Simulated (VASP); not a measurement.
# LiTaGeO5 (P1) in VASP: notebook

The runs below take LiTaGeO5 through single point, with PBE.

All numbers are computed with VASP 6.6.1; they aren't measurements. Logs are shortened: lines on timing, memory, paths and dates and some standing lists are left out, and cuts for length are marked.

## 1. The cell of the first run

The typed cell holds 16 atoms: a = 5.656 Å, b = 5.677 Å, c = 7.663 Å, α = 70.27°, β = 70.32°, γ = 93.85°.

## 2. Single point, PBE

Contents of INCAR:

```
PREC = Accurate
ENCUT = 520
EDIFF = 1E-7
ISMEAR = -1
SIGMA = 0.05
LREAL = Auto
LASPH = T
NELM = 100
ALGO = Normal
ISIF = 2
LWAVE = F
LCHARG = F
GGA = PE
NBANDS = 72
```

Contents of KPOINTS:

```
regular mesh
0
Gamma
  3 3 2
```

Contents of POSCAR:

```
LiTaGeO5
1.0
    3.8623590000      4.1323000000     -0.0025900000
    3.8771750000     -4.1461290000     -0.0009400000
    3.7798070000     -0.0054230000     -6.6655230000
Ge O Li Ta
2 10 2 2
Direct
    0.3717667473      0.6405058985      0.7334776354
    0.6269209799      0.3426620575      0.2617502291
    0.7037525725      0.7039816706      0.6780260961
    0.2789760883      0.2865758468      0.8523806865
    0.2963921024      0.3283927278      0.3397515327
    0.6747868254      0.7051780795      0.1556910740
    0.2183371498      0.7540167491      0.9417101600
    0.2382979914      0.7782118935      0.5701439015
    0.7543470763      0.2268525389      0.0744114152
    0.7720988761      0.2244471092      0.4234772401
    0.0562677898      0.9357431345      0.2628879486
    0.9389888928      0.0768019530      0.7342793394
    0.3326083596      0.7234705197      0.2364782902
    0.7160244414      0.2899705333      0.7734762785
    0.0363895830      0.9906719170      0.0079493416
    0.0097448166      0.0121643212      0.4882280545
```

Potentials or basis: VASP PAW PBE potentials, release 64 (Ge_d, O, Li_sv, Ta_pv).

Command:

```sh
cat potpaw_PBE.64/Ge_d/POTCAR potpaw_PBE.64/O/POTCAR potpaw_PBE.64/Li_sv/POTCAR potpaw_PBE.64/Ta_pv/POTCAR > POTCAR
mpirun -np 1 vasp_std > vasp.out
```

OUTCAR:

```text
PREC = Accurate
   ENCUT = 520
   EDIFF = 1E-7
   ISMEAR = -1
   LREAL = Auto
   LASPH = T
   NELM = 100
   ISIF = 2
   GGA = PE

 ion  position               nearest neighbor table
   1  0.372  0.641  0.733-   8 1.67   3 1.76   4 1.86   7 1.88
   2  0.627  0.343  0.262-  10 1.69   9 1.74   5 1.75   6 1.90
   3  0.704  0.704  0.678-   1 1.76  16 2.09  14 2.23
   4  0.279  0.287  0.852-  15 1.83   1 1.86
   5  0.296  0.328  0.340-   2 1.75  16 2.03  13 2.08
   6  0.675  0.705  0.156-  13 1.84   2 1.90  15 2.20
   7  0.218  0.754  0.942-  15 1.85   1 1.88
   8  0.238  0.778  0.570-   1 1.67  16 2.01
   9  0.754  0.227  0.074-   2 1.74  15 2.19
  10  0.772  0.224  0.423-   2 1.69  16 1.94
  11  0.056  0.936  0.263-  16 1.86  15 1.92  13 2.03
  12  0.939  0.077  0.734-  14 1.83  16 1.96  15 2.25
  13  0.333  0.723  0.236-   6 1.84  11 2.03   5 2.08  15 2.95
  14  0.716  0.290  0.773-  12 1.83   3 2.23
  15  0.036  0.991  0.008-   4 1.83   7 1.85  11 1.92   9 2.19   6 2.20  12 2.25  13 2.95
  16  0.010  0.012  0.488-  11 1.86  10 1.94  12 1.96   8 2.01   5 2.03   3 2.09

  LATTYP: Found a triclinic cell.
 ALAT       =     5.6562997660
 B/A-ratio  =     1.3683056910
 C/A-ratio  =     1.3867036587
 COS(alpha) =     0.0091946969
 COS(beta)  =     0.3921915985
 COS(gamma) =     0.6815356668

  Lattice vectors:

 A1 = (  -3.8623590000,  -4.1323000000,   0.0025900000)
 A2 = (  -7.7395340000,   0.0138290000,   0.0035300000)
 A3 = (  -0.0825520000,  -4.1377230000,  -6.6629330000)

Analysis of symmetry for initial positions (statically):
=====================================================================
 Subroutine PRICEL returns:
 Original cell was already a primitive cell.

 Routine SETGRP: Setting up the symmetry group for a
 triclinic supercell.

 Subroutine GETGRP returns: Found  1 space group operations
 (whereof  1 operations were pure point group operations)
 out of a pool of  2 trial point group operations.

The static configuration has the point symmetry C_1 .

Analysis of symmetry for dynamics (positions and initial velocities):
=====================================================================
 Subroutine PRICEL returns:
 Original cell was already a primitive cell.

 Routine SETGRP: Setting up the symmetry group for a
 triclinic supercell.

 Subroutine GETGRP returns: Found  1 space group operations
 (whereof  1 operations were pure point group operations)
 out of a pool of  2 trial point group operations.

The dynamic configuration has the point symmetry C_1 .
[... 117 lines left out ...]
   NFREE  =      0    steps in history (QN), initial steepest desc. (CG)
   ISIF   =      2    stress and relaxation
   ISYM   =      2    0-nonsym 1-usesym 2-fastsym
   POTIM  = 0.5000    time-step for ionic-motion
   TEBEG  =    0.0;   TEEND  =   0.0 temperature during run
   PSTRESS=    0.0 pullay stress
   NELECT =     116.0000    total number of electrons
   NUPDOWN=      -1.0000    fix difference up-down
   EMIN   =  10.00;   EMAX   =-10.00  energy-range for DOS
   EFERMI =   0.00;   METHOD = LEGACY
   ISMEAR =    -1;   SIGMA  =   0.05  broadening in eV -4-tet -1-fermi 0-gaus
   EFERMI_NEDOS =   21; number of points for ismear=-14 and -15
   IALGO  =     38    algorithm
   IMIX   =      4    mixing-type and parameters
     AMIX     =   0.40;   BMIX     =  1.00
     AMIX_MAG =   1.60;   BMIX_MAG =  1.00
  volume/ion in A,a.u.               =      13.34        90.04
  Fermi-wavevector in a.u.,A,eV,Ry     =   1.335908  2.524499 24.281625  1.784649
  Thomas-Fermi vector in A             =   2.464575
   LORBIT       =      0    0 simple, 1 ext, 2 COOP (PROOUT), +10 PAW based schemes
   GGA     = PE    functional components
   LHFCALC =     F    Hartree Fock is set to
   AEXX    =    0.0000 exact exchange contribution
   IVDW    =     0    specifies the selected vdW correction
   LEPSILON=     F    determine dielectric tensor
   LRPA    =     F    only Hartree local field effects (RPA)
 non-spin polarized calculation
  energy-cutoff  :      520.00
  volume of cell :      213.48
 maximum number of plane-waves:      5764
 NGX is ok and might be reduce to    42
   NGX = 21   NGY = 21   NGZ = 29

 number of electron     116.0000005 magnetization

 Free energy of the ion-electron system (eV)
  ---------------------------------------------------
  ext. energy  EPLUGINS =         0.00000000
  ---------------------------------------------------
  free energy    TOTEN  =      -120.97769085 eV

  energy without entropy =     -120.97769085  energy(sigma->0) =     -120.97769085

 E-fermi :   2.4951     XC(G=0):  -9.5707

 val. band max:        1.3763294311   @ k =  -0.0000  -0.0000   0.5000
 cond. band min:       4.3507634885   @ k =   0.0000   0.0000   0.0000
 fundamental gap:      2.9744340573
 Fermi energy:         2.4951479141

 k-point     1 :       0.0000    0.0000    0.0000
  band No.  band energies     occupation
      1     -42.3482      2.00000
      2     -42.2626      2.00000
      3     -33.5478      2.00000
      4     -33.4778      2.00000
      5     -33.4607      2.00000
      6     -33.4206      2.00000
[... 719 lines left out ...]
     69       8.6380      0.00000
     70       8.8957      0.00000
 [bands above 70 left out]

------------------------ aborting loop because EDIFF is reached ----------------------------------------

  FORCE on cell =-STRESS in cart. coord.  units (eV):
  Direction    XX          YY          ZZ          XY          YZ          ZX
  --------------------------------------------------------------------------------------
  -------------------------------------------------------------------------------------
  Total        0.4633923      0.9464452      3.3288852      2.5068919     -0.2706155     -4.1306510
  in kB        3.4778123      7.1031802     24.9836666     18.8145121     -2.0310006    -31.0010106
  external PRESSURE =      11.8548864 kB  Pullay stress =       0.0000000 kB

 VOLUME and BASIS-vectors are now :
 -----------------------------------------------------------------------------
  energy-cutoff  :      520.00
  volume of cell :      213.48
      direct lattice vectors                 reciprocal lattice vectors
     3.862359000  4.132300000 -0.002590000     0.129456461  0.121042168  0.073312181
     3.877175000 -4.146129000 -0.000940000     0.129024762 -0.120550346  0.073263935
     3.779807000 -0.005423000 -6.665523000    -0.000068498 -0.000030032 -0.150064556

 POSITION                                       TOTAL-FORCE (eV/Angst)
 -----------------------------------------------------------------------------------
      6.69165     -1.12335     -4.89058         1.234489      1.030480     -2.462772
      4.73932      1.16848     -1.74665         1.115413     -2.190745      3.216883
      8.01041     -0.01436     -4.52188        -1.522106      0.073931      0.362364
      5.41044     -0.03999     -5.68255         3.363352     -0.449229      1.876341
      3.70220     -0.13862     -2.26570        -1.337323      0.019904     -0.780294
      5.92885     -0.13618     -1.04017         0.946136      1.746824      0.028313
[... 8 lines left out ...]
      4.01161     -3.95712     -0.05401        -5.298873     -4.000032     -0.296374
      1.93021     -0.01281     -3.25433         2.650328     -1.862676     -4.330744
 -----------------------------------------------------------------------------------
    total drift:                               -0.002430      0.008917      0.000618

  FREE ENERGIE OF THE ION-ELECTRON SYSTEM (eV)
  ---------------------------------------------------
  free  energy   TOTEN  =      -120.9776908508 eV

  energy  without entropy=     -120.9776908507  energy(sigma->0) =     -120.97769085
```

OSZICAR:

```text
N       E                     dE             d eps       ncg     rms          rms(c)
DAV:   1     0.150028162649E+04    0.15003E+04   -0.56412E+04  2048   0.276E+03
DAV:   2     0.166029122641E+03   -0.13343E+04   -0.12461E+04  1600   0.947E+02
DAV:   3    -0.117047918832E+03   -0.28308E+03   -0.27845E+03  1648   0.242E+02
DAV:   4    -0.143328582427E+03   -0.26281E+02   -0.26072E+02  1944   0.850E+01
DAV:   5    -0.145299736450E+03   -0.19712E+01   -0.19661E+01  2504   0.178E+01    0.525E+01
DAV:   6    -0.121118168689E+03    0.24182E+02   -0.10937E+02  2312   0.872E+01    0.196E+01
DAV:   7    -0.121109558861E+03    0.86098E-02   -0.76498E+00  1696   0.131E+01    0.124E+01
DAV:   8    -0.120999241644E+03    0.11032E+00   -0.12377E+00  2056   0.725E+00    0.172E+00
DAV:   9    -0.120971922334E+03    0.27319E-01   -0.18233E-01  2120   0.305E+00    0.554E-01
DAV:  10    -0.120974946135E+03   -0.30238E-02   -0.25408E-02  2160   0.838E-01    0.353E-01
DAV:  11    -0.120977064215E+03   -0.21181E-02   -0.44524E-03  1824   0.379E-01    0.126E-01
DAV:  12    -0.120977551063E+03   -0.48685E-03   -0.84965E-04  2128   0.178E-01    0.467E-02
DAV:  13    -0.120977663544E+03   -0.11248E-03   -0.20968E-04  2048   0.843E-02    0.204E-02
DAV:  14    -0.120977682033E+03   -0.18489E-04   -0.27697E-05  1928   0.295E-02    0.935E-03
DAV:  15    -0.120977690119E+03   -0.80853E-05   -0.17227E-05  1816   0.187E-02    0.615E-03
DAV:  16    -0.120977690595E+03   -0.47608E-06   -0.20501E-06  2048   0.864E-03    0.262E-03
DAV:  17    -0.120977690809E+03   -0.21413E-06   -0.92700E-07  1480   0.425E-03    0.130E-03
DAV:  18    -0.120977690851E+03   -0.41779E-07   -0.10104E-07  1096   0.214E-03
   1 F= -.12097769E+03 E0= -.12097769E+03  d E =-.595200E-10
```

stdout:

```text
POSCAR found type information on POSCAR GeO LiTa
 POSCAR found :  4 types and      16 ions
 scaLAPACK will be used
 LDA part: xc-table for (Slater+PW92), standard interpolation
 POSCAR, INCAR and KPOINTS ok, starting setup
 FFT: planning ... GRIDC
 FFT: planning ... GRID_SOFT
 FFT: planning ... GRID
 WAVECAR not read
 entering main loop
```

Wall time 3.6 min (1 thread of Intel Xeon 6975P-C (Granite Rapids), shared host); peak memory 0.37 GiB.

What came out:

```
Free energy            : -120.9777 eV
Largest force          : 6.646 eV/Å
Band gap on the k mesh : 2.97 eV, indirect (least direct gap 3.14 eV)
```

Forces on the atoms (eV/Å):
```
Ge   1.234  1.030 -2.463
Ge   1.115 -2.191  3.217
O   -1.522  0.074  0.362
O    3.363 -0.449  1.876
O   -1.337  0.020 -0.780
O    0.946  1.747  0.028
O   -0.198  1.874  0.679
O   -0.890 -0.533  1.820
O   -0.696  1.119  1.043
O    0.851  0.456 -1.829
O   -1.211  1.972  2.182
O    0.751  0.612 -0.975
Li  -0.137  0.453 -0.221
Li   0.380 -0.321 -0.312
Ta  -5.299 -4.000 -0.296
Ta   2.650 -1.863 -4.331
```

Levels at points of the mesh, in eV from the valence-band top:
```csv
k point,band 55,band 56,band 57,band 58,band 59,band 60,band 61,band 62
"(0.00, 0.00, 0.00)",-0.92,-0.74,-0.32,-0.25,2.97,3.34,3.46,3.58
"(0.00, 0.00, 0.50)",-0.93,-0.73,-0.44,0.00,3.14,3.31,3.81,3.87
```

Caveat: the k points lie up to 0.47 Å⁻¹ apart; the cutoff is under 1.25 times the usual one of these potentials, so pressure, stress and relaxed cells hold a basis-set (Pulay) error; spin-orbit coupling is left out, which moves the levels of the heavy elements; forces of over 1 eV/Å act on the atoms, so gaps and moduli don't describe the material at rest.

## 3. Single point, PBE

Contents of INCAR:

```
ALGO = Normal
EDIFF = 1E-6
ENCUT = 520
GGA = PE
ISIF = 2
ISMEAR = -1
LASPH = T
LCHARG = T
LELF = T
LREAL = Auto
LVHAR = T
LWAVE = F
NBANDS = 72
NELM = 100
PREC = Accurate
SIGMA = 0.05
```

Contents of KPOINTS:

```
k-points
0
Gamma
  3 3 2
```

Contents of POSCAR:

```
LiTaGeO5
1.0
    3.8623590000      4.1323000000     -0.0025900000
    3.8771750000     -4.1461290000     -0.0009400000
    3.7798070000     -0.0054230000     -6.6655230000
Ge O Li Ta
2 10 2 2
Direct
    0.3682341270      0.6341457723      0.7382825289
    0.6312880079      0.3501142514      0.2549481649
    0.7024116188      0.6926833784      0.6866843954
    0.2901071644      0.3145030319      0.8397001990
    0.2849646727      0.3147607847      0.3431126209
    0.6906586990      0.7024953150      0.1589054375
    0.2297692397      0.7454958204      0.9351998533
    0.2282971416      0.7895100193      0.5535480968
    0.7649431498      0.2272784310      0.0576957210
    0.7741701278      0.2241237859      0.4309590145
    0.0708704935      0.9284786307      0.2550181997
    0.9438034879      0.0766018926      0.7405172172
    0.3317666652      0.7099274960      0.2407175540
    0.7183713224      0.2873681514      0.7821112150
    0.0332465823      0.9901003853      0.0090230274
    0.0082731929      0.0132942660      0.4902403121
```

Potentials or basis: VASP PAW PBE potentials, release 64 (Ge_d, O, Li_sv, Ta_pv).

Command:

```sh
cat potpaw_PBE.64/Ge_d/POTCAR potpaw_PBE.64/O/POTCAR potpaw_PBE.64/Li_sv/POTCAR potpaw_PBE.64/Ta_pv/POTCAR > POTCAR
mpirun -np 1 vasp_std > vasp.out
```

Run time: 3.6 min. Hardware: 1 thread of Intel Xeon 6975P-C (Granite Rapids), shared host; peak memory 0.37 GiB.

It converged, with:

| Item | Value |
| --- | --- |
| Free energy | -121.7656 eV |
| Largest force | 4.381 eV/Å |
| Band gap on the k mesh | 2.99 eV, indirect (least direct gap 3.11 eV) |

Forces on the atoms (eV/Å):
```
Ge   2.244 -1.854  1.343
Ge   0.387 -0.269  1.773
O   -0.924 -0.307  1.087
O   -1.873  2.250 -1.280
O    1.389  0.776  0.858
O    0.177  1.054 -0.024
O    0.732 -1.044 -0.559
O    0.644  3.181 -0.857
O    0.144 -0.006 -0.808
O   -0.741 -1.893  0.367
O   -0.516  0.853  1.171
O    0.368  0.829 -0.607
Li  -0.032  0.219 -0.227
Li   0.378 -0.534 -0.165
Ta  -3.100 -2.228  2.126
Ta   0.723 -1.027 -4.197
```

Levels at points of the mesh, in eV from the valence-band top:
| k point | band 54 | band 55 | band 56 | band 57 | band 58 | band 59 | band 60 | band 61 | band 62 | band 63 |
| --- | --- | --- | --- | --- | --- | --- | --- | --- | --- | --- |
| (0.00, 0.00, 0.00) | -1.08 | -0.96 | -0.80 | -0.64 | -0.12 | 2.99 | 3.45 | 3.53 | 3.70 | 4.37 |
| (0.00, 0.00, 0.50) | -1.16 | -0.95 | -0.66 | -0.63 | 0.00 | 3.18 | 3.52 | 3.83 | 3.93 | 4.41 |

Caveat: the k points lie up to 0.47 Å⁻¹ apart; the cutoff is under 1.25 times the usual one of these potentials, so pressure, stress and relaxed cells hold a basis-set (Pulay) error; spin-orbit coupling is left out, which moves the levels of the heavy elements; forces of over 1 eV/Å act on the atoms, so gaps and moduli don't describe the material at rest.
